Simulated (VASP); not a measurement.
**BN (space group P6_3/mmc): computed properties**

The numbers are results of LDA (Ceperley-Alder, Perdew-Zunger), VASP's LDA PAW potentials (set 64) (plane waves; VASP 6.6.1), not measurements.

For BN, the space group is P6_3/mmc (194) and the cell comes out as a = 2.490 Å, b = 2.490 Å, c = 7.029 Å, α = 90.00°, β = 90.00°, γ = 120.00°. The volume per atom comes out as 9.44 Å^3/atom. The band gap (over mesh and band path) comes out as 3.39 eV and the smallest direct gap (over mesh and band path) is 3.98 eV. The band-edge character comes out as indirect, K to M and the density comes out as 2.18 g/cm³. The mean ε∞ (DFPT) is 3.92 and the mean ε∞ (independent particles) is 4.13. The mean static ε is 5.09 and the optical Γ-point spectrum comes out as 42i (×2), 98, 779, 815, 1380 (×4) cm⁻¹.

```
BN
1.0
    2.48990     0.00000     0.00000
   -1.24495     2.15632     0.00000
    0.00000     0.00000     7.02927
B N
2 2
Direct
  0.66667   0.33333   0.75000
  0.33333   0.66667   0.25000
  0.00000   0.00000   0.75000
  0.00000   0.00000   0.25000
```

The structure comes from a computed database's BN entry (P6_3/mmc); how it stands against other phases isn't given here. Its layers are stacked with N above N and B over the ring centres, unlike ordinary h-BN, which has the same space group but B above N. The imaginary pair at 42i cm⁻¹ shows that this stacking is unstable, so the values are those of a symmetry-held structure. It was relaxed first, which changed the volume by -6 %. Symmetry was kept, so distortions that lower it aren't found.
